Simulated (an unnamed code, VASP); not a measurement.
# GaSb: VASP beside the unnamed code

Aim: how closely do two programs agree when they are given the same cell, functional and k mesh? The cell is generated by rule, not measured, and may not be a known phase. Of the first pair: The structure shown is the start of the unnamed-code relaxation below; VASP solves that cell, so the two are compared at the walk's first step.

Program: the unnamed code. Level of theory: plane waves, with VASP 6.6.1 beside it; r2SCAN. Results are calculated unless marked as measured.

## (1) The starting structure

It takes space group R3m (No. 160, trigonal). Conventional cell: a = 4.306 Å, b = 4.306 Å, c = 10.931 Å, α = 90.00°, β = 90.00°, γ = 120.00°. Nearest to Ga lie 4 Sb at 2.65 to 2.73 Å. Nearest to Sb lie 4 Ga at 2.65 to 2.73 Å. Farther neighbours are not listed.

## (2) the unnamed code: relaxation, r2SCAN

The unnamed code runs on its default PAW (the set named soft_2) files.

The two programs are compared at the cell with which this relaxation starts, whose forces are those of its first step.

Contents of input.yaml:

```yaml
crystal:
  lattice:
    - [4.306, 0.0, 0.0]
    - [-2.153, 3.7291053887, 0.0]
    - [0.0, 0.0, 10.9314532565]
  atoms:
    - { symbol: Ga, position: [0.0, 0.0, 0.0] }
    - { symbol: Sb, position: [0.0, 0.0, 0.25] }
    - { symbol: Ga, position: [0.3333333333, 0.6666666667, 0.3333333333] }
    - { symbol: Sb, position: [0.3333333333, 0.6666666667, 0.5833333333] }
    - { symbol: Ga, position: [0.6666666667, 0.3333333333, 0.6666666667] }
    - { symbol: Sb, position: [0.6666666667, 0.3333333333, 0.9166666667] }
kpoints:
  mp_grid: { grid: [6, 6, 2] }
scf:
  occupations: { method: fixed }
  max_iter: 120
hamiltonian:
  xc: r2scan
output: {}
relax:
  f_tol: 0.01
  max_steps: 40
  cell: { fix: [a, b, angles] }
```

Started as:

```console
dft run input.yaml --threads 4 --pin off --max-ram 10240MiB --backend cpu --events-out ev --progress --plain --runs-dir out
```

Numbers of over 12 decimals in the logs are rounded to 6 here.

What it wrote:

```text
Engine: dft, aarch64-unknown-linux-gnu
Pseudopotentials: kind: paw
Pseudopotential: Ga, paw, valence charge 13, recommended cutoff 500 eV (meta_gga), Ga.paw
Pseudopotential: Sb, paw, valence charge 15, recommended cutoff 500 eV (meta_gga), Sb.paw
Functional definition: r2SCAN
  parameter k0 = 0.174
  parameter k1 = 0.065
  parameter a1 = 4.9479
  exchange = r2scan_x(k0 = k0, k1 = k1, a1 = a1)
  correlation = r2scan_c
Crystal: 6 atoms, lattice volume = 175.532 Å³
Basis set: ecut = 500 eV, 4437 PW (Γ), exchange–correlation on 128×128×320 points (64 copies of the dense FFT grid, shifted against one another)
Bands: 51, of which v1, the nominal top of the filled ones, is band 42 counted from 1 (41 counted from 0)
Symmetry: 18 space group operations
Space group: R3m (ITA 160), of the structure as read, at distance tolerance 5.6e-5 Å
k-points: 14 of 72 (time reversal used)
Non-local potential: Ga, projectors of the file, l = 0: 2, l = 1: 2, l = 2: 3, l = 3: 1
Non-local potential: Sb, projectors of the file, l = 0: 2, l = 1: 2, l = 2: 2, l = 3: 2
PAW form: soft (Blöchl's): semilocal exchange-correlation on the pseudo side does not see the compensation charge
PAW frozen core: Ga, regenerated for the run's functional (the file was generated under x = pbe(κ = 0.804, μ = 0.219515), c = pbe(β = 0.066725))
PAW frozen core: Sb, regenerated for the run's functional (the file was generated under x = pbe(κ = 0.804, μ = 0.219515), c = pbe(β = 0.066725))
PAW one-centre angular grid: Ga, 590 points (default); XC on 160 Gauss nodes
PAW one-centre angular grid: Sb, 590 points (default); XC on 160 Gauss nodes
Initial density: superposition of atomic densities (neutral atoms: chi_scale 0, normalization atom), corrected by the library's trained network
Initial wavefunctions: pseudopotential atomic-orbital guess
Functional: x = r2scan, c = r2scan; τ floored in thin density (d = 2e-4 eV/Å³)
SCF iter   1: F=—  HF=-30869.468847 eV  |F-HF|=—  |Δ(HF+E_count)|=         —  Δρ=7.80e-3  dr2=4.37e-2  dr2_τ=9.09e-3  ethr=1.77e-3  ⟨swp⟩=4.9  Hψ=2290  notcnv=0  defer=84
preconditioner: auto → Resta (q_TF=auto, 2.413 Å⁻¹)  ε∞=3.0  [insulator: Δε(μ)=0.218 eV  Ē_g=14.545 eV  n_scr=50 (ndim 8)  ℏωp=20.6 eV  f_vac=0.098  ε∞_Penn≈3.0]
SCF iter   2: F=—  HF=-30869.490433 eV  |F-HF|=—  |Δ(HF+E_count)|=   2.16e-2  Δρ=2.25e-3  dr2=4.02e-3  dr2_τ=1.20e-4  ethr=5.20e-5  ⟨swp⟩=2.1  Hψ=1242  notcnv=0  defer=92
SCF iter   3: F=—  HF=-30869.489832 eV  |F-HF|=—  |Δ(HF+E_count)|=   6.00e-4  Δρ=1.79e-3  dr2=2.15e-3  dr2_τ=2.52e-5  ethr=4.79e-6  ⟨swp⟩=2.0  Hψ=1085  notcnv=0  defer=64
automatic band count: iteration 3 solves 49 bands in place of 51: the levels show a gap, and the empty bands left out lie too high to hold charge; the band table lists the bands solved (type scf.n_extra_bands for more)
SCF iter   4: F=—  HF=-30869.490083 eV  |F-HF|=—  |Δ(HF+E_count)|=   2.50e-4  Δρ=5.63e-4  dr2=2.32e-4  dr2_τ=4.04e-6  ethr=2.56e-6  ⟨swp⟩=2.0  Hψ=725  notcnv=0  defer=64
SCF iter   5: F=—  HF=-30869.490127 eV  |F-HF|=—  |Δ(HF+E_count)|=   4.40e-5  Δρ=9.39e-5  dr2=1.08e-5  dr2_τ=6.47e-8  ethr=2.76e-7  ⟨swp⟩=2.0  Hψ=818  notcnv=0  defer=43
SCF iter   6: F=—  HF=-30869.490146 eV  |F-HF|=—  |Δ(HF+E_count)|=   1.95e-5  Δρ=1.25e-5  dr2=3.88e-7  dr2_τ=2.64e-9  ethr=1.28e-8  ⟨swp⟩=2.6  Hψ=976  notcnv=0  defer=17
SCF iter   7: F=-30869.490146 eV  HF=-30869.490146 eV  |F-HF|=1.03e-9  |Δ(HF+E_count)|=   1.90e-7  Δρ=2.91e-6  dr2=1.31e-8  dr2_τ=2.98e-10  ethr=1.19e-10  ⟨swp⟩=5.0  Hψ=2460  notcnv=0
SCF 1 converged in 7 iterations: F = -30869.490146 eV  dr2 = 1.31e-8
  greatest PAW one-centre occupation: 0.993 electrons in one spin orbital (limit 2), on the Ga atom at site 4 (counted from 0), in its partial waves of l = 2
relax step   1: F+E_penalty+E_count = -30869.49014635 eV  Δ(F+E_penalty+E_count) = +0.000e0 eV  max|allowed force component| = 2.219e-1 eV/Å  Δτ_max = 0.0000 Å  P = -0.649 GPa  Ω = 175.532 Å³  fix = [a, b, alpha, beta, gamma]  reactions: a +0.716, b +0.716 GPa  (7 SCF iters, dr2 threshold 1.00e-7 eV, accepted)
[...]
relax step   3: F+E_penalty+E_count = -30869.54583356 eV  Δ(F+E_penalty+E_count) = -3.325e-2 eV  max|allowed force component| = 6.147e-2 eV/Å  Δτ_max = 0.0072 Å  P = +0.533 GPa  Ω = 171.244 Å³  energy of the carried Pulay correction = +7.916e-4 eV  fix = [a, b, alpha, beta, gamma]  reactions: a +1.029, b +1.029 GPa  (6 SCF iters, dr2 threshold 6.00e-7 eV, accepted)
[...]
relax step   4: F+E_penalty+E_count = -30869.54699463 eV  Δ(F+E_penalty+E_count) = -1.161e-3 eV  max|allowed force component| = 1.133e-3 eV/Å  Δτ_max = 0.0028 Å  P = +0.640 GPa  Ω = 170.895 Å³  energy of the carried Pulay correction = +8.568e-4 eV  fix = [a, b, alpha, beta, gamma]  reactions: a +0.994, b +0.994 GPa  (4 SCF iters, dr2 threshold 5.25e-7 eV, accepted)
[...]
relax step   5: F+E_penalty+E_count = -30869.54703215 eV  Δ(F+E_penalty+E_count) = -3.752e-5 eV  max|allowed force component| = 2.277e-5 eV/Å  Δτ_max = 0.0002 Å  P = +0.671 GPa  Ω = 170.801 Å³  energy of the carried Pulay correction = +8.743e-4 eV  fix = [a, b, alpha, beta, gamma]  reactions: a +1.007, b +1.007 GPa  (5 SCF iters, dr2 threshold 1.15e-8 eV, accepted)
[...]
relax step   6: F+E_penalty+E_count = -30869.54627256 eV  Δ(F+E_penalty+E_count) = +7.596e-4 eV  max|allowed force component| = 1.542e-4 eV/Å  Δτ_max = 0.0000 Å  P = +0.667 GPa  Ω = 170.801 Å³  fix = [a, b, alpha, beta, gamma]  reactions: a +1.005, b +1.005 GPa  stress off target by 9.00e-3 GPa on what of the cell is left free  SCF on the basis re-selected at this cell (its energy is not comparable with the rows above)  (6 SCF iters)
basis re-selected at this cell: Δ(F+E_penalty+E_count) = +7.596e-4 eV, ΔP = -0.004 GPa vs the last step (what re-selecting the basis moved, of the pressure what is left beyond the Pulay correction that the steps carried, after the strain that the cell walked since its last selection, with what the two solves' SCF thresholds leave and, on support functions, any second-order correction that the steps lacked; it is no m [...]
SCF converged after 6 iterations
Free energy (F): -30869.546273 eV
Harris-Foulkes:  -30869.546273 eV  (|F-HF|=2.55e-11)
Internal energy: -30869.546273 eV  (E = F + TS)
E sigma→0 (E₀):  -30869.546273 eV
Fermi energy:    7.618134 eV
--- Per-component energies (eV) ---
  E_band       = -833.656572
  E_kinetic    = 965.199058
  E_local      = -11728.927649  (includes V_loc(G=0)·N_el)
  E_nonlocal   = 2370.981616
  E_hartree    = 5407.179684
  E_xc         = -568.169851
  E_vxc        = -485.535136  (∫ρ·V_xc dr)
  E_paw        = -19819.790483  (= ΣΔE_a)
  E_vpaw       = -2799.921061  (= ΣTr[D̂ρ^β])
  E_aug_tail   = -0.000122  (compensation charges beyond the density's cutoff)
  E_vtau       = 30.187504  (kinetic-family band-sum trace: ∫τ·v_τ [+ j·A + Jᵃ·Aᵃ] dr)
  E_ewald      = -7495.577427
  E_core_change = -0.441099  (= ΣΔE_core)
  E_smearing   = -0.000000  (= −TS)
  E_closure    = -0.000000  (closes the sum)
  Σ components = -30869.546273   (vs F -30869.546273, Δ=0.00e0)
--- Forces (eV/Å), atoms counted from 1 ---
  atom   1  Ga    -0.00000000    -0.00000000    -0.00015435
  atom   2  Sb     0.00000000     0.00000000     0.00015409
  atom   3  Ga    -0.00000000    -0.00000000    -0.00015435
  atom   4  Sb    -0.00000000     0.00000000     0.00015409
  atom   5  Ga    -0.00000000    -0.00000000    -0.00015435
  atom   6  Sb    -0.00000000     0.00000000     0.00015409
  max |Σ_I F_I| component: 7.80e-7 eV/Å
--- Stress (GPa, compression-positive) ---
        1.004864       0.000000      -0.000000
        0.000000       1.004864       0.000000
       -0.000000       0.000000      -0.008997
  P = ⅓ Tr σ = 0.6669 GPa (6.669 kbar)
--- Relaxed structure (5 steps of the walk, 5 accepted, 1 SCFs on fresh bases) ---
  F+E_penalty+E_count = -30869.54627256 eV   max|allowed force component| = 1.542e-4 eV/Å   (the final SCF, on the basis selected at the relaxed cell)
  cell:  # Å, volume = 170.8013 Å³
    - [4.306000, 0, 0]
    - [-2.153000, 3.729105, 0]
    - [0, 0, 10.636839]
  atoms:
    - { symbol: Ga, position: [0, 0, 0.000404206] }
    - { symbol: Sb, position: [0, 0, 0.249596] }
    - { symbol: Ga, position: [0.333333, 0.666667, 0.333738] }
    - { symbol: Sb, position: [0.333333, 0.666667, 0.582929] }
    - { symbol: Ga, position: [0.666667, 0.333333, 0.667071] }
    - { symbol: Sb, position: [0.666667, 0.333333, 0.916262] }
```

Run time: 22 s. Hardware: 4 threads of Arm Neoverse V2, shared host; peak memory 0.84 GiB.

## (3) VASP: single point, r2SCAN, start cell, pair 1

The same cell, functional and mesh now go to VASP, with its own data sets.

Lines of VASP's logs that name or quote its potential files are left out.

Contents of INCAR:

```
SYSTEM = GaSb
PREC = Accurate
ENCUT = 440
EDIFF = 1E-06
NELM = 120
ISMEAR = 0
SIGMA = 0.01
LREAL = .FALSE.
ALGO = Normal
METAGGA = R2SCAN
LASPH = .TRUE.
NBANDS = 33
LORBIT = 11
LWAVE = .FALSE.
LCHARG = .FALSE.
ISIF = 2
GGA_COMPAT = .FALSE.
EFERMI = MIDGAP
LMIXTAU = .TRUE.
KPAR = 2
```

Contents of POSCAR:

```
GaSb
1.0
    4.3060000000      0.0000000000      0.0000000000
   -2.1530000000      3.7291050000      0.0000000000
    0.0000000000      0.0000000000     10.9314530000
Ga Sb
3 3
Direct
    0.0000000000      0.0000000000      0.0000000000
    0.3333333333      0.6666666667      0.3333333638
    0.6666666667      0.3333333333      0.6666667277
    0.0000000000      0.0000000000      0.2499999771
    0.3333333333      0.6666666667      0.5833333410
    0.6666666667      0.3333333333      0.9166667048
```

Contents of KPOINTS:

```
Automatic mesh
0
Gamma
6 6 2
0 0 0
```

PAW data sets: Ga_d and Sb (PBE family, release 64).

Started as:

```console
mpirun -np 2 vasp_std
```

What it wrote:

```text
[banner, memory and clock lines left out]
running    2 mpi-ranks, on    1 nodes
 distrk:  each k-point on    1 cores,    2 groups
 distr:  one band on    1 cores,    1 groups

 POSCAR found type information on POSCAR GaSb
 POSCAR found :  2 types and       6 ions
|                                                                             |
|               ----> ADVICE to this user running VASP <----                  |
|                                                                             |
|     You enforced a specific xc type in the INCAR file but a different       |
|     [... a line on the potential file left out ...]
|     I HOPE YOU KNOW WHAT YOU ARE DOING!                                     |
|                                                                             |

 LDA part: xc-table for (None), standard interpolation
 POSCAR, INCAR and KPOINTS ok, starting setup
 FFT: planning ... GRIDC
 FFT: planning ... GRID_SOFT
 FFT: planning ... GRID
 WAVECAR not read
 entering main loop
       N       E                     dE             d eps       ncg     rms          rms(c)
DAV:   1     0.281937341244E+03    0.28194E+03   -0.23356E+04   940   0.190E+03
DAV:   2    -0.698035841726E+02   -0.35174E+03   -0.34530E+03  1020   0.457E+02
DAV:   3    -0.116429121795E+03   -0.46626E+02   -0.45655E+02  1108   0.138E+02
DAV:   4    -0.118180570579E+03   -0.17514E+01   -0.17452E+01  1010   0.290E+01
DAV:   5    -0.118232308328E+03   -0.51738E-01   -0.51711E-01  1252   0.491E+00    0.503E+00
DAV:   6    -0.116574678357E+03    0.16576E+01   -0.78633E-01  1067   0.112E+01    0.321E+00
DAV:   7    -0.110917052527E+03    0.56576E+01   -0.10707E+00   969   0.652E+00    0.903E-01
DAV:   8    -0.112580140871E+03   -0.16631E+01   -0.13108E+00   969   0.646E+00    0.337E-01
DAV:   9    -0.112654426478E+03   -0.74286E-01   -0.79411E-02  1018   0.189E+00    0.348E-01
DAV:  10    -0.112632669488E+03    0.21757E-01   -0.58678E-03  1154   0.533E-01    0.252E-01
DAV:  11    -0.112702560940E+03   -0.69891E-01   -0.61023E-02   950   0.145E+00    0.755E-02
DAV:  12    -0.112706209155E+03   -0.36482E-02   -0.38772E-03  1104   0.502E-01    0.611E-02
DAV:  13    -0.112706270948E+03   -0.61793E-04   -0.17939E-03   978   0.235E-01    0.541E-02
DAV:  14    -0.112706097181E+03    0.17377E-03   -0.17198E-03   936   0.303E-01    0.411E-02
DAV:  15    -0.112707487521E+03   -0.13903E-02   -0.12745E-03   967   0.281E-01    0.404E-02
DAV:  16    -0.112708069719E+03   -0.58220E-03   -0.15232E-04  1072   0.799E-02    0.220E-02
DAV:  17    -0.112708117174E+03   -0.47455E-04   -0.22652E-05  1010   0.260E-02    0.126E-02
DAV:  18    -0.112708104741E+03    0.12433E-04   -0.78175E-06   820   0.227E-02    0.633E-03
DAV:  19    -0.112708137288E+03   -0.32546E-04   -0.13771E-05   840   0.294E-02    0.256E-03
DAV:  20    -0.112708137249E+03    0.38376E-07   -0.49147E-06   836   0.157E-02
   1 F= -.11270814E+03 E0= -.11270814E+03  d E =-.810319E-78
```

[end of part 1 of 2]

[Lines on the potential files, build, host, timing and source positions are cut from VASP's logs without a mark.]

[Logs are printed without paths, hosts, clocks, repeated set-up lines and the standing remarks that a program may print on its own settings, such as how far it seeks lower states.]

[Hosts, paths, dates, database ids (printed as entryN), source tags and the programs' standing remarks are cut or masked in the printed files.]

[VASP runs that did not converge can be left out without a line of their own.]
